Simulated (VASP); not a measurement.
# SbAs (wurtzite type) (P6_3mc) in VASP: a series of runs

Runs on SbAs (wurtzite type). Level: PBE. Tasks: single point, relaxation of cell and atoms.

All numbers are computed with VASP 6.6.1; they aren't measurements. Logs are shortened: lines on timing, memory, paths and dates and some standing lists are left out, and cuts for length are marked.

## Step 1: The cell of the first run

It takes space group P6_3mc (No. 186, hexagonal). The conventional cell has a = 4.934 Å, b = 4.934 Å, c = 6.219 Å, α = 90.00°, β = 90.00°, γ = 120.00°. Within 3.6 Å of Sb (site symmetry 3m) lie 5 As at 2.70 to 3.52 Å. Within 3.6 Å of As (site symmetry 3m) lie 5 Sb at 2.70 to 3.52 Å.

## Step 2: Single point, PBE

The input, INCAR:

```
  PREC = Accurate
  ENCUT = 520
  EDIFF = 1E-6
  ISMEAR = -1
  SIGMA = 0.05
  LREAL = False
  LASPH = True
  NELM = 100
  ALGO = Normal
  ISIF = 2
  LWAVE = False
  LCHARG = False
  GGA = PE
  NBANDS = 18
```

The input, KPOINTS:

```
regular mesh
0
Gamma
  10 10 5
```

The input, POSCAR:

```
SbAs
1.0
    4.9335428486      0.0000000000      0.0000000000
   -2.4667714243      4.2725734376      0.0000000000
    0.0000000000      0.0000000000      6.2186091418
Sb As
2 2
Direct
    0.3333333333      0.6666666667     -0.0288131962
    0.6666666667      0.3333333333      0.4711868038
    0.3333333333      0.6666666667      0.4048131962
    0.6666666667      0.3333333333      0.9048131962
```

Potentials or basis: VASP PAW PBE potentials, release 64 (Sb, As).

Command:

```
cat potpaw_PBE.64/Sb/POTCAR potpaw_PBE.64/As/POTCAR > POTCAR
mpirun -np 1 vasp_std > vasp.out
```

OUTCAR:

```text
PREC = Accurate
   ENCUT = 520
   EDIFF = 1E-6
   ISMEAR = -1
   LREAL = False
   LASPH = True
   NELM = 100
   ISIF = 2
   GGA = PE

 ion  position               nearest neighbor table
   1  0.333  0.667  0.971-   3 2.70   4 2.88   4 2.88   4 2.88
   2  0.667  0.333  0.471-   4 2.70   3 2.88   3 2.88   3 2.88
   3  0.333  0.667  0.405-   1 2.70   2 2.88   2 2.88   2 2.88
   4  0.667  0.333  0.905-   2 2.70   1 2.88   1 2.88   1 2.88

  LATTYP: Found a hexagonal cell.
 ALAT       =     4.9335428486
 C/A-ratio  =     1.2604753486

  Lattice vectors:

 A1 = (   4.9335428486,   0.0000000000,   0.0000000000)
 A2 = (  -2.4667714243,   4.2725734376,   0.0000000000)
 A3 = (   0.0000000000,   0.0000000000,   6.2186091418)

Analysis of symmetry for initial positions (statically):
=====================================================================
 Subroutine PRICEL returns:
 Original cell was already a primitive cell.

 Routine SETGRP: Setting up the symmetry group for a
 hexagonal supercell.

 Subroutine GETGRP returns: Found 12 space group operations
 (whereof  6 operations were pure point group operations)
 out of a pool of 24 trial point group operations.

The static configuration has the point symmetry C_3v.
 The point group associated with its full space group is C_6v.

Analysis of symmetry for dynamics (positions and initial velocities):
=====================================================================
 Subroutine PRICEL returns:
 Original cell was already a primitive cell.

 Routine SETGRP: Setting up the symmetry group for a
 hexagonal supercell.

 Subroutine GETGRP returns: Found 12 space group operations
 (whereof  6 operations were pure point group operations)
 out of a pool of 24 trial point group operations.

The dynamic configuration has the point symmetry C_3v.
 The point group associated with its full space group is C_6v.

 Subroutine INISYM returns: Found 12 space group operations
 (whereof  6 operations are pure point group operations),
 and found     1 'primitive' translations

----------------------------------------------------------------------------------------

                                     Primitive cell

  volume of cell :     131.0816

  direct lattice vectors                    reciprocal lattice vectors
     4.933542849  0.000000000  0.000000000     0.202694094  0.117025490  0.000000000
    -2.466771424  4.272573438  0.000000000     0.000000000  0.234050980  0.000000000
     0.000000000  0.000000000  6.218609142     0.000000000  0.000000000  0.160807662

  length of vectors
     4.933542849  4.933542849  6.218609142     0.234050980  0.234050980  0.160807662

  position of ions in fractional coordinates (direct lattice)
     0.333333333  0.666666667  0.971186804
     0.666666667  0.333333333  0.471186804
     0.333333333  0.666666667  0.404813196
     0.666666667  0.333333333  0.904813196

  ion indices of the primitive-cell ions
   primitive index   ion index
                 1           1
                 2           2
                 3           3
                 4           4

----------------------------------------------------------------------------------------

 KPOINTS: regular mesh

Automatic generation of k-mesh.
 Grid dimensions read from file:
 generate k-points for:   10   10    5

 Generating k-lattice:

  Cartesian coordinates                     Fractional coordinates (reciprocal lattice)
     0.020269409  0.011702549  0.000000000     0.100000000  0.000000000  0.000000000
     0.000000000  0.023405098  0.000000000     0.000000000  0.100000000  0.000000000
     0.000000000  0.000000000  0.032161532     0.000000000  0.000000000  0.200000000

  Length of vectors
     0.023405098  0.023405098  0.032161532

  Shift w.r.t. Gamma in fractional coordinates (k-lattice)
     0.000000000  0.000000000  0.000000000

 Subroutine IBZKPT returns following result:
 ===========================================

 Found     42 irreducible k-points:

 Following reciprocal coordinates:
            Coordinates               Weight
  0.000000  0.000000  0.000000      1.000000
  0.100000 -0.000000  0.000000      6.000000
  0.200000 -0.000000  0.000000      6.000000
  0.300000 -0.000000  0.000000      6.000000
  0.400000 -0.000000  0.000000      6.000000
  0.500000  0.000000  0.000000      3.000000
[... 16 lines left out ...]
  0.300000  0.100000  0.200000     24.000000
  0.400000  0.100000  0.200000     24.000000
 [... further k-points ...]
   k-points           NKPTS =     42   k-points in BZ     NKDIM =     42   number of bands    NBANDS=     18
   number of dos      NEDOS =    301   number of ions     NIONS =      4
   total plane-waves  NPLWV =  76800
   dimension x,y,z NGX =    40 NGY =   40 NGZ =   48
   dimension x,y,z NGXF=    80 NGYF=   80 NGZF=   96
   ions per type =               2   2
   NGX,Y,Z   is equivalent  to a cutoff of  13.48, 13.48, 12.83 a.u.
   NGXF,Y,Z  is equivalent  to a cutoff of  26.96, 26.96, 25.66 a.u.
 SYSTEM =  unknown system
   PREC   = accura    normal or accurate (medium, high low for compatibility)
   ISTART =      0    job   : 0-new  1-cont  2-samecut
   ICHARG =      2    charge: 1-file 2-atom 10-const
   ISPIN  =      1    spin polarized calculation?
   LNONCOLLINEAR =      F non collinear calculations
   LSORBIT =      F    spin-orbit coupling
   LASPH  =      T    aspherical Exc in radial PAW
   ENCUT  =  520.0 eV  38.22 Ry    6.18 a.u.   9.17  9.17 11.56*2*pi/ulx,y,z
   NELM   =    100;   NELMIN=  2; NELMDL= -5     # of ELM steps
   EDIFF  = 0.1E-05   stopping-criterion for ELM
   LREAL  =      F    real-space projection
   EDIFFG = 0.1E-04   stopping-criterion for IOM
   NSW    =      0    number of steps for IOM
   IBRION =     -1    ionic relax: 0-MD 1-quasi-New 2-CG
   NFREE  =      0    steps in history (QN), initial steepest desc. (CG)
   ISIF   =      2    stress and relaxation
   ISYM   =      2    0-nonsym 1-usesym 2-fastsym
   POTIM  = 0.5000    time-step for ionic-motion
   TEBEG  =    0.0;   TEEND  =   0.0 temperature during run
   PSTRESS=    0.0 pullay stress
   NELECT =      20.0000    total number of electrons
   NUPDOWN=      -1.0000    fix difference up-down
   EMIN   =  10.00;   EMAX   =-10.00  energy-range for DOS
   EFERMI =   0.00;   METHOD = LEGACY
   ISMEAR =    -1;   SIGMA  =   0.05  broadening in eV -4-tet -1-fermi 0-gaus
   EFERMI_NEDOS =   21; number of points for ismear=-14 and -15
   IALGO  =     38    algorithm
   IMIX   =      4    mixing-type and parameters
     AMIX     =   0.40;   BMIX     =  1.00
     AMIX_MAG =   1.60;   BMIX_MAG =  1.00
  volume/ion in A,a.u.               =      32.77       221.15
  Fermi-wavevector in a.u.,A,eV,Ry     =   0.874791  1.653115 10.411983  0.765259
  Thomas-Fermi vector in A             =   1.994371
   LORBIT       =      0    0 simple, 1 ext, 2 COOP (PROOUT), +10 PAW based schemes
   GGA     = PE    functional components
   LHFCALC =     F    Hartree Fock is set to
   AEXX    =    0.0000 exact exchange contribution
   IVDW    =     0    specifies the selected vdW correction
   LEPSILON=     F    determine dielectric tensor
   LRPA    =     F    only Hartree local field effects (RPA)
 non-spin polarized calculation
  energy-cutoff  :      520.00
  volume of cell :      131.08
 maximum number of plane-waves:      3547
 NGX is ok and might be reduce to    40
   NGX = 19   NGY = 19   NGZ = 23

 number of electron      19.9999998 magnetization

 Free energy of the ion-electron system (eV)
  ---------------------------------------------------
  ext. energy  EPLUGINS =         0.00000000
  ---------------------------------------------------
  free energy    TOTEN  =       -17.07531378 eV

  energy without entropy =      -17.06364915  energy(sigma->0) =      -17.06948147

 E-fermi :   4.4285     XC(G=0):  -8.4699

 val. band max:        4.3101095960   @ k =   0.4000   0.2000   0.2000
 cond. band min:       4.4313867886   @ k =   0.2000  -0.0000   0.0000
 fundamental gap:      0.1212771926
 Fermi energy:         4.4284544868

 k-point     1 :       0.0000    0.0000    0.0000
  band No.  band energies     occupation
      1      -8.7070      2.00000
      2      -6.6133      2.00000
      3      -4.4472      2.00000
      4      -1.3989      2.00000
      5      -0.3503      2.00000
      6       0.5657      2.00000
[... 10 lines left out ...]
     17       9.2477      0.00000
     18       9.2477      0.00000

 k-point     2 :       0.1000   -0.0000    0.0000
  band No.  band energies     occupation
      1      -8.6500      2.00000
      2      -6.5762      2.00000
      3      -4.5560      2.00000
      4      -1.6610      2.00000
      5      -0.5405      2.00000
      6       0.4710      2.00000
[... 10 lines left out ...]
     17       9.1324      0.00000
     18       9.3981      0.00000

 k-point     3 :       0.2000   -0.0000    0.0000
  band No.  band energies     occupation
      1      -8.4834      2.00000
      2      -6.4912      2.00000
      3      -4.8245      2.00000
      4      -2.2645      2.00000
      5      -0.7151      2.00000
      6       0.2548      2.00000
[... 10 lines left out ...]
     17       8.9417      0.00000
     18       9.8497      0.00000

 k-point     4 :       0.3000   -0.0000    0.0000
  band No.  band energies     occupation
      1      -8.2239      2.00000
      2      -6.4644      2.00000
      3      -5.0639      2.00000
      4      -2.9529      2.00000
      5      -0.7036      2.00000
      6       0.0315      2.00000
[... 10 lines left out ...]
     17       8.8968      0.00000
     18       9.7107      0.00000

 k-point     5 :       0.4000   -0.0000    0.0000
  band No.  band energies     occupation
      1      -7.9222      2.00000
      2      -6.6259      2.00000
      3      -5.0560      2.00000
      4      -3.5557      2.00000
      5      -0.5699      2.00000
      6      -0.1250      2.00000
[... 10 lines left out ...]
     17       9.1295      0.00000
     18       9.3621      0.00000

 k-point     6 :       0.5000    0.0000    0.0000
  band No.  band energies     occupation
      1      -7.7506      2.00000
      2      -6.7767      2.00000
      3      -4.9555      2.00000
      4      -3.8391      2.00000
      5      -0.4780      2.00000
      6      -0.1805      2.00000
[... 10 lines left out ...]
     17       9.1829      0.00000
     18       9.3883      0.00000

 k-point     7 :       0.1000    0.1000    0.0000
  band No.  band energies     occupation
      1      -8.5380      2.00000
      2      -6.5145      2.00000
      3      -4.7449      2.00000
      4      -2.0854      2.00000
      5      -0.6812      2.00000
      6       0.2760      2.00000
[... 10 lines left out ...]
     17       8.8821      0.00000
     18       9.8797      0.00000

 k-point     8 :       0.2000    0.1000    0.0000
  band No.  band energies     occupation
      1      -8.3231      2.00000
      2      -6.4558      2.00000
      3      -4.9988      2.00000
      4      -2.7110      2.00000
      5      -0.7101      2.00000
      6      -0.0077      2.00000
[... 10 lines left out ...]
     17       9.0808      0.00000
     18       9.8062      0.00000
[... 229 lines left out ...]
     17       9.0287      0.00000
     18       9.4983      0.00000

 k-point    20 :       0.5000    0.0000    0.2000
  band No.  band energies     occupation
      1      -7.6449      2.00000
      2      -6.8080      2.00000
      3      -5.0855      2.00000
      4      -4.1478      2.00000
      5      -0.0542      2.00000
      6       0.0365      2.00000
[... 10 lines left out ...]
     17       9.1053      0.00000
     18       9.6232      0.00000

 k-point    21 :       0.1000    0.1000    0.2000
  band No.  band energies     occupation
      1      -8.4124      2.00000
      2      -6.8543      2.00000
      3      -4.4798      2.00000
      4      -2.4756      2.00000
      5      -0.2196      2.00000
      6       0.4010      2.00000
[... 10 lines left out ...]
     17       9.1875      0.00000
     18       9.3620      0.00000

 k-point    22 :       0.2000    0.1000    0.2000
  band No.  band energies     occupation
      1      -8.2008      2.00000
      2      -6.7418      2.00000
      3      -4.8249      2.00000
      4      -3.0712      2.00000
      5      -0.2139      2.00000
      6       0.1220      2.00000
[... 10 lines left out ...]
     17       9.0609      0.00000
     18       9.5038      0.00000

 k-point    23 :       0.3000    0.1000    0.2000
  band No.  band energies     occupation
      1      -7.9167      2.00000
      2      -6.6997      2.00000
      3      -5.0741      2.00000
      4      -3.6805      2.00000
      5      -0.1772      2.00000
      6      -0.0072      2.00000
[... 10 lines left out ...]
     17       8.9697      0.00000
     18       9.6055      0.00000

 k-point    24 :       0.4000    0.1000    0.2000
  band No.  band energies     occupation
      1      -7.6496      2.00000
      2      -6.8025      2.00000
      3      -5.0834      2.00000
      4      -4.1338      2.00000
      5      -0.2824      2.00000
      6       0.1461      2.00000
[... 10 lines left out ...]
     17       9.1535      0.00000
     18       9.5558      0.00000

 [... further k-points ...]
[... 5 lines left out ...]
  --------------------------------------------------------------------------------------
  -------------------------------------------------------------------------------------
  Total        0.0285005      0.0285005      0.1175203      0.0000000      0.0000000      0.0000000
  in kB        0.3483545      0.3483545      1.4364212      0.0000000      0.0000000      0.0000000
  external PRESSURE =       0.7110434 kB  Pullay stress =       0.0000000 kB

 VOLUME and BASIS-vectors are now :
 -----------------------------------------------------------------------------
  energy-cutoff  :      520.00
  volume of cell :      131.08
      direct lattice vectors                 reciprocal lattice vectors
     4.933542849  0.000000000  0.000000000     0.202694094  0.117025490  0.000000000
    -2.466771424  4.272573438  0.000000000     0.000000000  0.234050980  0.000000000
     0.000000000  0.000000000  6.218609142     0.000000000  0.000000000  0.160807662

 POSITION                                       TOTAL-FORCE (eV/Angst)
 -----------------------------------------------------------------------------------
     -0.00000      2.84838      6.03943        -0.000000     -0.000000     -0.024219
      2.46677      1.42419      2.93013         0.000000     -0.000000     -0.024219
     -0.00000      2.84838      2.51738        -0.000000     -0.000000      0.024219
      2.46677      1.42419      5.62668         0.000000      0.000000      0.024219
 -----------------------------------------------------------------------------------
    total drift:                               -0.000000      0.000000      0.000264

  FREE ENERGIE OF THE ION-ELECTRON SYSTEM (eV)
  ---------------------------------------------------
  free  energy   TOTEN  =       -17.0753137777 eV

  energy  without entropy=      -17.0636491529  energy(sigma->0) =      -17.06948147
```

It took 98 s on 1 thread of AMD EPYC 7R13 (Zen 3), shared host; peak memory 0.27 GiB.

What came out:

| Item | Value |
| --- | --- |
| Free energy | -17.0753 eV |
| Pressure | 0.1 GPa |
| Largest force | 0.024 eV/Å |
| Band gap on the k mesh | zero (bands 10 and 11 overlap by 0.45 eV) |

Forces in eV/Å, atoms in the order of the input:
```
Sb   0.000  0.000 -0.024
Sb   0.000  0.000 -0.024
As   0.000  0.000  0.024
As   0.000  0.000  0.024
```

Caveat: semilocal functionals underestimate gaps, and a narrow one can read as zero; spin-orbit coupling is left out, which moves the levels of the heavy elements.

## Step 3: Relaxation of cell and atoms, PBE

This run uses another cell than the first one, of 29.86 Å³/atom.

The input, INCAR:

```
PREC = Accurate
ENCUT = 600
EDIFF = 1E-6
ISMEAR = -1
SIGMA = 0.05
LREAL = F
LASPH = T
NELM = 100
ALGO = Normal
ISIF = 3
LWAVE = F
LCHARG = F
GGA = PE
IBRION = 2
NSW = 100
EDIFFG = -0.005
```

KPOINTS is that of step 2.

The input, POSCAR:

```
SbAs
1.0
    4.3902530685      0.0000000000      0.0000000000
   -2.1951265343      3.8020706864      0.0000000000
    0.0000000000      0.0000000000      7.1561125017
Sb As
2 2
Direct
    0.3333333333      0.6666666667      0.0000000000
    0.6666666667      0.3333333333      0.5000000000
    0.3333333333      0.6666666667      0.3760000000
    0.6666666667      0.3333333333      0.8760000000
```

Potentials or basis: VASP PAW PBE potentials, release 64 (Sb, As).

Command:

```
cat potpaw_PBE.64/Sb/POTCAR potpaw_PBE.64/As/POTCAR > POTCAR
mpirun -np 1 vasp_std > vasp.out
```

Run time: 25 min. Hardware: 1 thread of AMD EPYC 7R13 (Zen 3), shared host; peak memory 0.31 GiB.

It converged, with:

```yaml
Free_energy: -17.0752 eV
Relaxed_volume: 32.81 Å³/atom
Relaxed_cell: a = 4.935 Å, b = 4.935 Å, c = 6.222 Å, α = 90.00°, β = 90.00°, γ = 120.00°
Space_group_after_relaxing_to_0.1_Å: P6_3mc (No. 186)
Energy_gained_by_relaxing: 202.6 meV/atom
Ionic_steps: 34
Pressure_after_relaxing: 0.0 GPa
Band_gap_on_the_k_mesh: zero (bands 10 and 11 overlap by 0.44 eV)
```

The path:
```tsv
step	energy change (eV)	largest force (eV/Å)	pressure (GPa)	volume (Å³)
1	0.0000	0.1914	9.15	119.45
2	-0.4525	0.0116	-2.63	151.42
3	-0.5431	0.0131	-0.04	140.69
4	-0.5431	0.0113	-0.16	141.14
5	-0.5525	0.0805	-0.13	141.01
6	-0.5640	0.3818	0.11	140.59
7	-0.5680	0.4017	0.10	140.62
8	-0.5796	0.4655	0.08	140.67
9	-0.5989	0.6021	0.02	140.68
10	-0.6037	0.9704	-0.02	140.32
11	-0.6082	0.7937	-0.02	140.54
12	-0.6171	0.7795	-0.09	140.56
13	-0.6416	0.7380	-0.32	140.61
14	-0.6780	0.6586	-0.77	140.64
15	-0.6766	0.5138	-1.52	140.39
16	-0.6891	0.6037	-1.14	140.57
17	-0.7255	0.4568	-1.15	139.52
18	-0.7891	0.0746	-1.02	136.41
19	-0.7971	0.0766	-0.88	134.96
20	-0.8051	0.0297	-0.40	133.25
21	-0.8078	0.0171	0.07	131.69
22	-0.8079	0.0219	0.11	131.54
23	-0.8088	0.0392	0.09	131.58
24	-0.8093	0.0642	0.05	131.64
25	-0.8097	0.0434	-0.04	131.78
26	-0.8099	0.0047	-0.20	132.05
27	-0.8099	0.0158	-0.16	131.97
28	-0.8103	0.0043	-0.08	131.62
29	-0.8104	0.0070	-0.01	131.26
30	-0.8105	0.0053	0.03	131.14
31	-0.8105	0.0043	0.03	131.15
32	-0.8105	0.0031	0.02	131.16
33	-0.8105	0.0028	0.02	131.17
34	-0.8105	0.0017	0.00	131.23
```

Final structure:
```
Sb As
1.0
     4.93495    0.00000    0.00000
    -2.46747    4.27379    0.00000
     0.00000    0.00000    6.22213
Sb As
2 2
Direct
  0.33333 0.66667 0.97093
  0.66667 0.33333 0.47093
  0.33333 0.66667 0.40507
  0.66667 0.33333 0.90507
```

Levels at points of the mesh, in eV from the Fermi level:
| k point | band 8 | band 9 | band 10 | band 11 | band 12 | band 13 |
| --- | --- | --- | --- | --- | --- | --- |
| (0.00, 0.00, 0.00) | -2.17 | -2.09 | -2.09 | -0.18 | -0.18 | 2.02 |
| (0.50, 0.00, 0.00) | -2.77 | -2.50 | -0.78 | 1.64 | 1.85 | 3.37 |

Caveat: semilocal functionals underestimate gaps, and a narrow one can read as zero; spin-orbit coupling is left out, which moves the levels of the heavy elements.

The gap in the log of VASP goes by the Fermi energy; the results here count the filled bands.